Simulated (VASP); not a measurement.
A cell of PbSe (rock salt) near equilibrium:

```
CELL_PARAMETERS angstrom
      0.00000     3.10634     3.10634
      3.10634     0.00000     3.10634
      3.10634     3.10634     0.00000
ATOMIC_POSITIONS crystal
  Pb 0.00000 0.00000 0.00000
  Se 0.50000 0.50000 0.50000
```

Computed with PBE GGA, VASP's PBE PAW potentials (set 64) (plane waves; VASP).

Unless said otherwise, spin-orbit coupling is left out, though it shifts the bands of the heavy elements here.

```csv
run,ΔE (meV/atom),σxx,σyy,σzz,"largest shear component, with its sign (GPa)",gap (eV)
as it is,0.0,0.10,0.10,0.10,0.00,0.43
after one change,1.9,-0.08,-1.48,-0.08,0.00,0.47
```
Stress is in GPa, positive when the cell is compressed; gaps are those on the k-mesh, and 0.00 means metallic.

Question: Name the change that produced these shifts.
A) isotropic strain of +4.0 %
B) uniaxial strain of +1.5 % along y
C) shear strain γ_xz = -1.0 %

Answer: B, uniaxial strain of +1.5 % along y

The compound is PbSe in the rock salt structure.
